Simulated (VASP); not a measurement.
Consider the following.

```
CELL_PARAMETERS angstrom
      7.14656     0.00000     0.00000
      0.00000     7.14656     0.00000
      0.00000     0.00000     7.14656
ATOMIC_POSITIONS crystal
  C  0.50000 0.00000 0.00000
  C  0.61957 0.12655 0.12215
  C  0.75000 0.25000 0.00000
  C  0.87500 0.37500 0.12500
  C  0.75000 0.00000 0.25000
  C  0.87500 0.12500 0.37500
  C  0.00000 0.00000 0.00000
  C  0.12121 0.12542 0.12769
  C  0.24706 0.24425 0.00681
  C  0.37883 0.37568 0.12021
  C  0.50351 0.50035 0.00429
  C  0.62804 0.61821 0.12518
  C  0.75000 0.75000 0.00000
  C  0.87500 0.87500 0.12500
  C  0.24490 0.99762 0.24538
  C  0.37977 0.12648 0.37437
  C  0.50284 0.25689 0.25192
  C  0.61825 0.36995 0.37704
  C  0.74306 0.49400 0.25096
  C  0.87500 0.62500 0.37500
  C  0.50331 0.00697 0.49333
  C  0.63193 0.11939 0.62916
  C  0.74404 0.24695 0.49419
  C  0.87500 0.37500 0.62500
  C  0.75000 0.00000 0.75000
  C  0.87500 0.12500 0.87500
  C  0.00000 0.50000 0.00000
  C  0.12385 0.61821 0.12324
  C  0.25000 0.75000 0.00000
  C  0.37500 0.87500 0.12500
  C  0.00105 0.24619 0.25017
  C  0.12594 0.37515 0.37509
  C  0.24943 0.50061 0.25107
  C  0.36849 0.62077 0.37168
  C  0.50209 0.75670 0.25303
  C  0.62500 0.87500 0.37500
  C  0.00000 0.00000 0.50000
  C  0.11979 0.13041 0.61950
  C  0.24331 0.24455 0.49643
  C  0.37997 0.36814 0.61974
  C  0.49707 0.50056 0.49459
  C  0.62900 0.62082 0.62419
  C  0.75000 0.75000 0.50000
  C  0.87500 0.87500 0.62500
  C  0.25000 0.00000 0.75000
  C  0.37500 0.12500 0.87500
  C  0.50564 0.25027 0.75613
  C  0.62500 0.37500 0.87500
  C  0.75000 0.50000 0.75000
  C  0.87500 0.62500 0.87500
  C  0.00000 0.75000 0.25000
  C  0.12500 0.87500 0.37500
  C  0.99934 0.49491 0.49368
  C  0.11823 0.63087 0.62143
  C  0.24605 0.74825 0.49908
  C  0.37500 0.87500 0.62500
  C  0.00000 0.25000 0.75000
  C  0.12500 0.37500 0.87500
  C  0.24367 0.49710 0.74365
  C  0.37500 0.62500 0.87500
  C  0.50000 0.75000 0.75000
  C  0.62500 0.87500 0.87500
  C  0.00000 0.75000 0.75000
  C  0.12500 0.87500 0.87500
  H  0.37195 0.37247 0.37873
```
Cell charge -2.

Calculation: PBE GGA, VASP's PBE PAW potentials (set 64) (plane waves; VASP 6.6.1). Settings: PREC = Normal, LREAL = Auto, ISYM = 0, NELECT = 259.0, EDIFF = 1E-5, 400 eV cut-off, 1×1×1 Γ-centred mesh, Gaussian smearing of 0.050 eV, potentials C H. Starting moments (MAGMOM): 65*0.0154. The cell's moment is fixed (NUPDOWN = 1).

The cell is charged, with a uniform compensating background. The supercell is sampled at Γ alone, which is coarse: total energies, pressure and levels can be off, energies of defects by several tenths of an eV.

**Question.** The ions are relaxed. Predict the relaxed structure.

**Answer.** 
```
CELL_PARAMETERS angstrom
      7.14656     0.00000     0.00000
      0.00000     7.14656     0.00000
      0.00000     0.00000     7.14656
ATOMIC_POSITIONS crystal
  C  0.50008 0.99937 0.99947
  C  0.62660 0.12221 0.12237
  C  0.74947 0.24877 0.99949
  C  0.87390 0.37398 0.12544
  C  0.74949 0.99935 0.24893
  C  0.87393 0.12531 0.37410
  C  0.99826 0.99981 0.99997
  C  0.12433 0.12442 0.12457
  C  0.25030 0.24896 0.99810
  C  0.37494 0.37388 0.12018
  C  0.49989 0.49855 0.99812
  C  0.62447 0.62457 0.12454
  C  0.74904 0.75060 0.99996
  C  0.87387 0.87498 0.12436
  C  0.25032 0.99800 0.24913
  C  0.37497 0.11997 0.37405
  C  0.49682 0.25204 0.25218
  C  0.62898 0.37389 0.37401
  C  0.75093 0.49856 0.24911
  C  0.87511 0.62514 0.37506
  C  0.49988 0.99794 0.49872
  C  0.62447 0.12440 0.62467
  C  0.75092 0.24899 0.49866
  C  0.87510 0.37487 0.62527
  C  0.74903 0.99987 0.75070
  C  0.87385 0.12422 0.87512
  C  0.99965 0.50045 0.99826
  C  0.12229 0.62654 0.12218
  C  0.24840 0.74922 0.99832
  C  0.37491 0.87498 0.12543
  C  0.99683 0.24905 0.24917
  C  0.12223 0.37497 0.37505
  C  0.25157 0.49725 0.25290
  C  0.37385 0.62662 0.37502
  C  0.49984 0.75202 0.24915
  C  0.62354 0.87495 0.37407
  C  0.99969 0.99815 0.50059
  C  0.12230 0.12198 0.62674
  C  0.25174 0.25293 0.49728
  C  0.37388 0.37496 0.62681
  C  0.49590 0.49705 0.49719
  C  0.62693 0.62657 0.62673
  C  0.75073 0.74917 0.50061
  C  0.87501 0.87384 0.62310
  C  0.24840 0.99810 0.74936
  C  0.37490 0.12528 0.87508
  C  0.49981 0.24901 0.75214
  C  0.62352 0.37388 0.87510
  C  0.75072 0.50041 0.74932
  C  0.87499 0.62298 0.87394
  C  0.99972 0.74915 0.24985
  C  0.12373 0.87374 0.37506
  C  0.99795 0.49957 0.49973
  C  0.12441 0.62448 0.62462
  C  0.24933 0.75091 0.49969
  C  0.37399 0.87373 0.62529
  C  0.99970 0.24967 0.74930
  C  0.12373 0.37492 0.87389
  C  0.24933 0.49954 0.75112
  C  0.37398 0.62512 0.87395
  C  0.49920 0.74912 0.74932
  C  0.62468 0.87500 0.87511
  C  0.99940 0.74940 0.74951
  C  0.12582 0.87386 0.87402
  H  0.37558 0.37344 0.37383
```
Cell charge -2. The cell ends with 1.00 μB, on the first 30 sites 0.01 0.02 0.01 0.01 0.01 0.01 0.01 0.00 0.01 0.01 0.01 0.00 0.01 0.01 0.01 0.01 0.01 0.01 0.01 0.01 0.01 0.00 0.01 0.01 0.01 0.01 0.01 0.00 0.01 0.01 μB.

**Question.** How much energy does the relaxation gain?

**Answer.** The energy (σ→0) changes by -34.5 meV/atom, in 16 ionic steps.

The cell is a supercell with a defect, built from C (diamond): H_i, charge -2. The hydrogen sits near the tetrahedral interstitial site, a local minimum close to the start; other sites, such as the bond centre, may lie lower. The moment is spread thinly over the carbon atoms: the unpaired electron is in a delocalised, band-like state and isn't bound at the hydrogen, so this isn't a true localised -2 charge state.
